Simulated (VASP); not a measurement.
# TmN (Fm-3m) in VASP: notebook, part 2 of 2

VASP 6.6.1. The steps go on from the part before.

**3. Single point, PBEsol+U, collinear spin, twin_end start**

File INCAR:

```
SYSTEM = TmN
ALGO = Normal ; EDIFF = 1E-6
ENCUT = 520 ; GGA = PS
ISIF = 2 ; ISMEAR = 0
ISPIN = 2 ; LASPH = .TRUE.
LCHARG = .TRUE. ; LDAU = .TRUE.
LDAUJ = 0 0 ; LDAUL = 3 -1
LDAUPRINT = 1 ; LDAUTYPE = 2
LDAUU = 2 0 ; LELF = .TRUE.
LMAXMIX = 6 ; LORBIT = 11
LREAL = .FALSE. ; LVHAR = .TRUE.
LWAVE = .FALSE. ; MAGMOM = 2.06 0.08
NBANDS = 25 ; NELM = 150
PREC = Accurate ; SIGMA = 0.05
```

File KPOINTS:

```
k-points
0
G
  7 7 7
  0 0 0
```

File POSCAR:

```
TmN
1.0
    0.0000000000      2.4044996600      2.4044996600
    2.4044996600      0.0000000000      2.4044996600
    2.4044996600      2.4044996600      0.0000000000
Tm N
1 1
Direct
    0.5000000000      0.5000000000      0.5000000000
    0.0000000000      0.0000000000      0.0000000000
```

Potentials or basis: VASP PAW PBE potentials, release 64 (Tm, N).

The run is started by

```sh
$ cat potpaw_PBE.64/Tm/POTCAR potpaw_PBE.64/N/POTCAR > POTCAR
$ mpirun -np 1 vasp_std > vasp.out
```

OUTCAR:

```text
SYSTEM = TmN
   EDIFF = 1E-6
   ENCUT = 520
   GGA = PS
   ISIF = 2
   ISMEAR = 0
   ISPIN = 2
   LASPH = .TRUE.
   LORBIT = 11
   LREAL = .FALSE.
   NELM = 150
   PREC = Accurate

 ion  position               nearest neighbor table
   1  0.500  0.500  0.500-   2 2.40   2 2.40   2 2.40   2 2.40   2 2.40   2 2.40
   2  0.000  0.000  0.000-   1 2.40   1 2.40   1 2.40   1 2.40   1 2.40   1 2.40

  LATTYP: Found a face centered cubic cell.
 ALAT       =     4.8089993200

  Lattice vectors:

 A1 = (   0.0000000000,   2.4044996600,   2.4044996600)
 A2 = (   2.4044996600,   0.0000000000,   2.4044996600)
 A3 = (   2.4044996600,   2.4044996600,   0.0000000000)

Analysis of symmetry for initial positions (statically):
=====================================================================
 Subroutine PRICEL returns:
 Original cell was already a primitive cell.

 Routine SETGRP: Setting up the symmetry group for a
 face centered cubic supercell.

 Subroutine GETGRP returns: Found 48 space group operations
 (whereof 48 operations were pure point group operations)
 out of a pool of 48 trial point group operations.

The static configuration has the point symmetry O_h .

Analysis of symmetry for dynamics (positions and initial velocities):
=====================================================================
 Subroutine PRICEL returns:
 Original cell was already a primitive cell.

 Routine SETGRP: Setting up the symmetry group for a
 face centered cubic supercell.

 Subroutine GETGRP returns: Found 48 space group operations
 (whereof 48 operations were pure point group operations)
 out of a pool of 48 trial point group operations.

The dynamic configuration has the point symmetry O_h .

Analysis of structural, dynamic, and magnetic symmetry:
=====================================================================
 Subroutine PRICEL returns:
 Original cell was already a primitive cell.

 Routine SETGRP: Setting up the symmetry group for a
 face centered cubic supercell.

 Subroutine GETGRP returns: Found 48 space group operations
 (whereof 48 operations were pure point group operations)
 out of a pool of 48 trial point group operations.

The overall configuration has the point symmetry O_h .
[... 165 lines left out ...]
  o =  0.7747  v =  0.0000  0.0000  0.0000  0.0000  0.0000  0.0000  0.0000 -0.0059 -0.0000 -0.0045 -0.0070  0.6123  0.0000 -0.7905      0.0000  0.0000  0.0000  0.0000  0.0000  0.0000  0.0000  0.0000  0.0000  0.0000  0.0000  0.0000  0.0000  0.0000
  o =  0.7747  v =  0.0000  0.0000  0.0000  0.0000  0.0000  0.0000  0.0000  0.7905 -0.0000  0.6124 -0.0000  0.0045 -0.0000 -0.0059      0.0000  0.0000  0.0000  0.0000  0.0000  0.0000  0.0000  0.0000  0.0000  0.0000  0.0000  0.0000  0.0000  0.0000
  o =  0.9871  v =  0.0000  0.0000  0.0000  0.0000  0.0000  0.0000  0.0000  0.0001 -0.0000 -0.0001  0.0000  0.0626  0.9969  0.0485      0.0000  0.0000  0.0000  0.0000  0.0000  0.0000  0.0000  0.0000  0.0000  0.0000  0.0000  0.0000  0.0000  0.0000
  o =  0.9871  v =  0.0000  0.0000  0.0000  0.0000  0.0000  0.0000  0.0000 -0.0018 -0.0000  0.0023  0.0000  0.7881 -0.0792  0.6104      0.0000  0.0000  0.0000  0.0000  0.0000  0.0000  0.0000  0.0000  0.0000  0.0000  0.0000  0.0000  0.0000  0.0000
  o =  0.9871  v =  0.0000  0.0000  0.0000  0.0000  0.0000  0.0000  0.0000 -0.6124 -0.0000  0.7906 -0.0000 -0.0023  0.0004 -0.0017      0.0000  0.0000  0.0000  0.0000  0.0000  0.0000  0.0000  0.0000  0.0000  0.0000  0.0000  0.0000  0.0000  0.0000
  o =  0.9951  v =  0.0000  1.0000 -0.0000  0.0000  0.0000 -0.0000 -0.0000  0.0000  0.0000  0.0000  0.0000  0.0000  0.0000  0.0000      0.0000  0.0000  0.0000  0.0000  0.0000  0.0000  0.0000  0.0000  0.0000  0.0000  0.0000  0.0000  0.0000  0.0000
  o =  0.9961  v =  0.0001  0.0000 -0.0001 -0.0000  0.0419  0.9986  0.0324  0.0000  0.0000  0.0000  0.0000  0.0000  0.0000  0.0000      0.0000  0.0000  0.0000  0.0000  0.0000  0.0000  0.0000  0.0000  0.0000  0.0000  0.0000  0.0000  0.0000  0.0000
  o =  0.9961  v =  0.0003  0.0000 -0.0004  0.0000  0.7895 -0.0530  0.6115  0.0000  0.0000  0.0000  0.0000  0.0000  0.0000  0.0000      0.0000  0.0000  0.0000  0.0000  0.0000  0.0000  0.0000  0.0000  0.0000  0.0000  0.0000  0.0000  0.0000  0.0000
  o =  0.9961  v = -0.6124  0.0000  0.7906  0.0000  0.0004  0.0001  0.0003  0.0000  0.0000  0.0000  0.0000  0.0000  0.0000  0.0000      0.0000  0.0000  0.0000  0.0000  0.0000  0.0000  0.0000  0.0000  0.0000  0.0000  0.0000  0.0000  0.0000  0.0000
  o =  0.9991  v = -0.0000 -0.0000 -0.0000  0.9999 -0.0097  0.0000  0.0125  0.0000  0.0000  0.0000  0.0000  0.0000  0.0000  0.0000      0.0000  0.0000  0.0000  0.0000  0.0000  0.0000  0.0000  0.0000  0.0000  0.0000  0.0000  0.0000  0.0000  0.0000
  o =  0.9991  v = -0.0000 -0.0000 -0.0000  0.0158  0.6123 -0.0000 -0.7905  0.0000  0.0000  0.0000  0.0000  0.0000  0.0000  0.0000      0.0000  0.0000  0.0000  0.0000  0.0000  0.0000  0.0000  0.0000  0.0000  0.0000  0.0000  0.0000  0.0000  0.0000
  o =  0.9991  v =  0.7906  0.0000  0.6124  0.0000  0.0000 -0.0000 -0.0000  0.0000  0.0000  0.0000  0.0000  0.0000  0.0000  0.0000      0.0000  0.0000  0.0000  0.0000  0.0000  0.0000  0.0000  0.0000  0.0000  0.0000  0.0000  0.0000  0.0000  0.0000

 number of electron      27.9999998 magnetization       1.9057271

 Free energy of the ion-electron system (eV)
  ---------------------------------------------------
  ext. energy  EPLUGINS =         0.00000000
  ---------------------------------------------------
  free energy    TOTEN  =       -15.24102218 eV

  energy without entropy =      -15.23558898  energy(sigma->0) =      -15.23830558

 E-fermi :   2.8344     XC(G=0): -12.3893

 val. band max:        2.8318120035   @ k =  -0.2857   0.1429   0.0000
 cond. band min:       2.8657634297   @ k =   0.4286   0.2857   0.0000
 fundamental gap:      0.0339514262
 Fermi energy:         2.8343611037

 spin component 1

 k-point     1 :       0.0000    0.0000    0.0000
  band No.  band energies     occupation
      1     -46.6519      1.00000
      2     -19.3291      1.00000
      3     -19.3291      1.00000
      4     -19.3291      1.00000
      5     -10.5105      1.00000
      6      -0.3368      1.00000
[... 549 lines left out ...]
     24      20.2847      0.00000
     25      23.9876      0.00000
 Fermi energy:         2.8343611037

 spin component 2

 k-point     1 :       0.0000    0.0000    0.0000
  band No.  band energies     occupation
      1     -45.9156      1.00000
      2     -18.8046      1.00000
      3     -18.8045      1.00000
      4     -18.8045      1.00000
      5     -10.2830      1.00000
      6       1.6514      1.00000
[... 549 lines left out ...]
     24      20.4829      0.00000
     25      24.1756      0.00000

------------------------ aborting loop because EDIFF is reached ----------------------------------------

  FORCE on cell =-STRESS in cart. coord.  units (eV):
  Direction    XX          YY          ZZ          XY          YZ          ZX
  --------------------------------------------------------------------------------------
  -------------------------------------------------------------------------------------
  Total       -0.6420643     -0.6420643     -0.6420643     -0.0000000      0.0000000      0.0000000
  in kB      -36.9985714    -36.9985714    -36.9985714     -0.0000000      0.0000000      0.0000000
  external PRESSURE =     -36.9985714 kB  Pullay stress =       0.0000000 kB

 VOLUME and BASIS-vectors are now :
 -----------------------------------------------------------------------------
  energy-cutoff  :      520.00
  volume of cell :       27.80
      direct lattice vectors                 reciprocal lattice vectors
     0.000000000  2.404499660  2.404499660    -0.207943469  0.207943469  0.207943469
     2.404499660  0.000000000  2.404499660     0.207943469 -0.207943469  0.207943469
     2.404499660  2.404499660  0.000000000     0.207943469  0.207943469 -0.207943469

 POSITION                                       TOTAL-FORCE (eV/Angst)
 -----------------------------------------------------------------------------------
      2.40450      2.40450      2.40450         0.000000      0.000000     -0.000000
      0.00000      0.00000      0.00000        -0.000000     -0.000000      0.000000
 -----------------------------------------------------------------------------------
    total drift:                                0.000000      0.000000      0.000000

  FREE ENERGIE OF THE ION-ELECTRON SYSTEM (eV)
  ---------------------------------------------------
  free  energy   TOTEN  =       -15.2410221770 eV

  energy  without entropy=      -15.2355889793  energy(sigma->0) =      -15.23830558

 total charge

# of ion       s       p       d       f       tot
--------------------------------------------------
    1        2.142   6.082   0.628  12.257  21.109
    2        1.245   2.383   0.000   0.000   3.627
--------------------------------------------------
tot          3.386   8.465   0.628  12.257  24.737

 magnetization (x)

# of ion       s       p       d       f       tot
--------------------------------------------------
    1        0.002  -0.007   0.020   1.691   1.707
    2        0.004   0.120   0.000   0.000   0.124
--------------------------------------------------
tot          0.006   0.113   0.020   1.691   1.830
```

stdout:

```text
POSCAR found type information on POSCAR TmN
 POSCAR found :  2 types and       2 ions
 scaLAPACK will be used
 -----------------------------------------------------------------------------
|                                                                             |
|                                                                             |
|     You enforced a specific xc type in the INCAR file but a different       |
|     I HOPE YOU KNOW WHAT YOU ARE DOING!                                     |
|                                                                             |
 -----------------------------------------------------------------------------

 LDA part: xc-table for (Slater+PW92), standard interpolation
 POSCAR, INCAR and KPOINTS ok, starting setup
 FFT: planning ... GRIDC
 FFT: planning ... GRID_SOFT
 FFT: planning ... GRID
 WAVECAR not read
 entering main loop
```

It took 52 s on 1 thread of Intel Xeon 6975P-C (Granite Rapids), shared host; peak memory 0.2 GiB.

What came out:

```
Free energy                                           : -15.2410 eV
Pressure                                              : -3.7 GPa
Band gap on the k mesh                                : none (metal or under the smearing width)
Net moment                                            : 1.91 μB per cell
Site moments                                          : Tm +1.71; N +0.12 μB
Valence electrons inside the program's atomic spheres : Tm 21.11; N 3.63
```

Eigenvalues of the final occupation matrices:
```csv
site,spin,trace,eigenvalues
site 1 f,1,6.98,1.00 1.00 1.00 1.00 1.00 1.00 1.00
site 1 f,2,5.29,0.00 0.77 0.77 0.77 0.99 0.99 0.99
```

Caveat: the magnetic or orbital state may not be the lowest; the PAW data sets were made with another functional, which shifts forces and pressure a little; spin-orbit coupling is left out, which moves the levels of the heavy elements. The state reached can hang on the start; a lower one may exist.

**4. Single point, PBEsol+U, collinear spin, twin_end start**

File INCAR:

```
PREC = Accurate
ENCUT = 520
EDIFF = 1E-7
ISMEAR = 0
SIGMA = 0.05
LREAL = F
LASPH = T
NELM = 150
ALGO = Normal
ISIF = 2
LWAVE = F
LCHARG = F
ISPIN = 2
MAGMOM = 1.96 0.14
LORBIT = 11
LMAXMIX = 6
LDAU = T
LDAUTYPE = 2
LDAUL = 3 -1
LDAUU = 2 0
LDAUJ = 0 0
LDAUPRINT = 1
GGA = PS
NBANDS = 25
```

File KPOINTS:

```
regular mesh
0
Gamma
  7 7 7
```

POSCAR is that of step 3.

Potentials or basis: VASP PAW PBE potentials, release 64 (Tm, N).

The run is started by

```sh
$ cat potpaw_PBE.64/Tm/POTCAR potpaw_PBE.64/N/POTCAR > POTCAR
$ mpirun -np 1 vasp_std > vasp.out
```

OUTCAR:

```text
PREC = Accurate
   ENCUT = 520
   EDIFF = 1E-7
   ISMEAR = 0
   LREAL = F
   LASPH = T
   NELM = 150
   ISIF = 2
   ISPIN = 2
   LORBIT = 11
   GGA = PS

 ion  position               nearest neighbor table
   1  0.500  0.500  0.500-   2 2.40   2 2.40   2 2.40   2 2.40   2 2.40   2 2.40
   2  0.000  0.000  0.000-   1 2.40   1 2.40   1 2.40   1 2.40   1 2.40   1 2.40

  LATTYP: Found a face centered cubic cell.
 ALAT       =     4.8089993200

  Lattice vectors:

 A1 = (   0.0000000000,   2.4044996600,   2.4044996600)
[... 1374 lines left out ...]

 VOLUME and BASIS-vectors are now :
 -----------------------------------------------------------------------------
  energy-cutoff  :      520.00
  volume of cell :       27.80
      direct lattice vectors                 reciprocal lattice vectors
     0.000000000  2.404499660  2.404499660    -0.207943469  0.207943469  0.207943469
     2.404499660  0.000000000  2.404499660     0.207943469 -0.207943469  0.207943469
     2.404499660  2.404499660  0.000000000     0.207943469  0.207943469 -0.207943469

 POSITION                                       TOTAL-FORCE (eV/Angst)
 -----------------------------------------------------------------------------------
      2.40450      2.40450      2.40450        -0.000000     -0.000000      0.000000
      0.00000      0.00000      0.00000         0.000000      0.000000     -0.000000
 -----------------------------------------------------------------------------------
    total drift:                                0.000000      0.000000      0.000000

  FREE ENERGIE OF THE ION-ELECTRON SYSTEM (eV)
  ---------------------------------------------------
  free  energy   TOTEN  =       -15.2410217792 eV

  energy  without entropy=      -15.2355837695  energy(sigma->0) =      -15.23830277

 total charge

# of ion       s       p       d       f       tot
--------------------------------------------------
    1        2.142   6.082   0.628  12.257  21.109
    2        1.245   2.383   0.000   0.000   3.627
--------------------------------------------------
tot          3.386   8.465   0.628  12.257  24.736

 magnetization (x)

# of ion       s       p       d       f       tot
--------------------------------------------------
    1        0.002  -0.007   0.020   1.692   1.707
    2        0.004   0.120   0.000   0.000   0.124
--------------------------------------------------
tot          0.006   0.113   0.020   1.692   1.830
```

stdout:

```text
POSCAR found type information on POSCAR TmN
 POSCAR found :  2 types and       2 ions
 scaLAPACK will be used
 -----------------------------------------------------------------------------
|                                                                             |
|                                                                             |
|     You enforced a specific xc type in the INCAR file but a different       |
|     I HOPE YOU KNOW WHAT YOU ARE DOING!                                     |
|                                                                             |
 -----------------------------------------------------------------------------

 LDA part: xc-table for (Slater+PW92), standard interpolation
 POSCAR, INCAR and KPOINTS ok, starting setup
 FFT: planning ... GRIDC
 FFT: planning ... GRID_SOFT
 FFT: planning ... GRID
 WAVECAR not read
 entering main loop
```

Wall time 55 s (1 thread of Intel Xeon 6975P-C (Granite Rapids), shared host); peak memory 0.2 GiB.

What came out:

- Free energy: -15.2410 eV
- Pressure: -3.5 GPa
- Band gap on the k mesh: none (metal or under the smearing width)
- Net moment: 1.91 μB per cell
- Site moments: Tm +1.71; N +0.12 μB
- Valence electrons inside the program's atomic spheres: Tm 21.11; N 3.63

Levels at points of the mesh, in eV from the Fermi level:
Spin up:
```csv
k point,band 12,band 13,band 14,band 15,band 16,band 17,band 18,band 19
"(0.00, 0.00, 0.00)",-1.90,0.51,0.51,0.51,3.91,3.91,3.91,3.99
```
Spin down:
```tsv
k point	band 9	band 10	band 11	band 12	band 13	band 14	band 15	band 16
(0.00, 0.00, 0.00)	-0.98	-0.98	-0.98	1.26	1.30	1.30	1.30	4.09
```

Eigenvalues of the final occupation matrices:
```tsv
site	spin	trace	eigenvalues
site 1 f	1	6.98	0.99 1.00 1.00 1.00 1.00 1.00 1.00
site 1 f	2	5.29	0.00 0.77 0.77 0.77 0.99 0.99 0.99
```

Caveat: the magnetic or orbital state may not be the lowest; the PAW data sets were made with another functional, which shifts forces and pressure a little; spin-orbit coupling is left out, which moves the levels of the heavy elements. The state reached can hang on the start; a lower one may exist.
